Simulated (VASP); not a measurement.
Data:

```yaml
crystal:
  lattice:
    - [1.54520, 0.89212, 2.52325]
    - [-1.54520, 0.89212, 2.52325]
    - [0.00000, -1.78425, 2.52325]
  atoms:
    - { symbol: V, position: [0.00000, 0.00000, 0.00000] }
    - { symbol: O, position: [0.50000, 0.50000, 0.50000] }
```

These are r2SCAN meta-GGA with spin-orbit coupling, VASP's PBE PAW potentials (set 64) (plane waves; VASP) values and carry that method's errors. Run with 520 eV cut-off, 13×13×13 Γ-centred mesh, Gaussian smearing of 0.050 eV, potentials V_sv O.

The run has a spin-polarised start.

Q: Give the energies of bands 14 to 27 at the high-symmetry points, in eV from the Fermi level.

A: 
| band | Γ | T | H2 | L | S0 | F |
|---|---|---|---|---|---|---|
| 14 | -4.75 | -6.80 | -6.77 | -6.80 | -6.87 | -5.82 |
| 15 | -4.74 | -6.41 | -6.76 | -6.40 | -6.33 | -5.58 |
| 16 | -4.72 | -6.39 | -6.62 | -6.40 | -6.02 | -5.56 |
| 17 | -2.04 | -0.49 | -1.23 | -0.48 | -2.15 | -3.77 |
| 18 | -2.03 | -0.47 | -1.21 | -0.48 | -0.26 | -0.51 |
| 19 | -2.02 | -0.33 | 0.01 | -0.33 | -0.20 | 0.00 |
| 20 | 0.54 | 3.34 | 1.84 | 3.34 | 1.14 | 0.02 |
| 21 | 0.73 | 3.70 | 2.37 | 3.70 | 2.11 | 1.59 |
| 22 | 0.73 | 3.70 | 2.38 | 3.70 | 2.70 | 1.87 |
| 23 | 1.84 | 3.81 | 2.89 | 3.82 | 3.40 | 2.86 |
| 24 | 1.86 | 3.82 | 3.12 | 3.82 | 3.90 | 3.16 |
| 25 | 1.86 | 4.26 | 4.15 | 4.26 | 3.94 | 4.58 |
| 26 | 1.99 | 4.91 | 4.59 | 4.92 | 4.23 | 4.60 |
| 27 | 1.99 | 4.92 | 9.61 | 4.92 | 8.91 | 7.99 |

It has no gap at this level: it comes out as a metal or semimetal.

The structure comes from a computed database's VO entry (R-3m); how it stands against other phases isn't given here. It was relaxed first. The relaxed cell has space group Fm-3m.
